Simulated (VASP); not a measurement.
Here is a VASP 6.6.1 calculation.

POSCAR

```
SnH2C
1.0
    3.5757277073      0.0000000000      0.0000000000
   -1.7878638536      3.0966710315      0.0000000000
    0.0000000000      0.0000000000     30.6317333360
C Sn H
1 1 2
Direct
    0.3333333333      0.6666666667      0.3371774672
    0.6666666667      0.3333333333      0.3155127345
    0.3333333333      0.6666666667      0.3729356987
    0.6666666667      0.3333333333      0.2593193414
```

File INCAR.step1:

```
SYSTEM = SnH2C
ALGO     = Normal         ! electronic algorithm
DIPOL    = 0.5 0.5 0.321
EDIFF    = 1E-4           ! SCF threshold, eV
ENCUT    = 520            ! plane-wave cutoff, eV
GGA      = PE             ! functional
IDIPOL   = 3            
ISMEAR   = 0              ! smearing method
LASPH    = .True.         ! aspherical terms in the spheres
LCHARG   = .False.        ! write CHGCAR
LDIPOL   = .True.       
LREAL    = .False.        ! projectors in reciprocal space
LWAVE    = .True.         ! write WAVECAR
NBANDS   = 18             ! bands
NELM     = 100            ! most SCF steps
PREC     = Accurate       ! precision mode
SIGMA    = 0.01           ! smearing width, eV
```

Contents of INCAR.step2:

```
SYSTEM = SnH2C
ALGO     = Normal         ! electronic algorithm
DIPOL    = 0.5 0.5 0.321
EDIFF    = 1E-7           ! SCF threshold, eV
ENCUT    = 520            ! plane-wave cutoff, eV
IDIPOL   = 3            
ISIF     = 2              ! what is computed and relaxed
ISMEAR   = 0              ! smearing method
ISTART   = 1            
LASPH    = .True.         ! aspherical terms in the spheres
LCHARG   = .True.         ! write CHGCAR
LDIPOL   = .True.       
LELF     = .True.         ! ELF
LMIXTAU  = .True.       
LREAL    = .False.        ! projectors in reciprocal space
LVACPOTAV= .True.       
LVHAR    = .True.       
LWAVE    = .False.        ! write WAVECAR
METAGGA  = R2SCAN         ! meta-GGA
NBANDS   = 18             ! bands
NELM     = 100            ! most SCF steps
PREC     = Accurate       ! precision mode
SIGMA    = 0.01           ! smearing width, eV
```

File KPOINTS:

```
k-points
0
Gamma
  6 6 1
  0 0 0
```

Potentials or basis: VASP PAW PBE potentials, release 64 (C, Sn_d, H).

The run is started by

```bash
$ cat potpaw_PBE.64/C/POTCAR potpaw_PBE.64/Sn_d/POTCAR potpaw_PBE.64/H/POTCAR > POTCAR
$ cp INCAR.step1 INCAR
$ mpirun -np 1 vasp_std > vasp.out
$ cp INCAR.step2 INCAR
$ mpirun -np 1 vasp_std > vasp.out
```

What does it give for the ionisation potential of the upper face?

4.29 eV.

What does it give for the band gap on the k mesh?

2.61 eV, direct.

Forces on the atoms (eV/Å):
```
C    0.000  0.000 -0.064
Sn   0.000  0.000 -0.017
H    0.000  0.000  0.076
H    0.000  0.000  0.005
```

Caveat: the PAW data sets were made with another functional, which shifts forces and pressure a little; spin-orbit coupling is left out, which moves the levels of the heavy elements.

The r2SCAN single point behind this (4 atoms in its input) needed 4 min on one MPI rank of Intel Xeon 6975P-C (Granite Rapids). The host was shared with other jobs, which can slow a run.
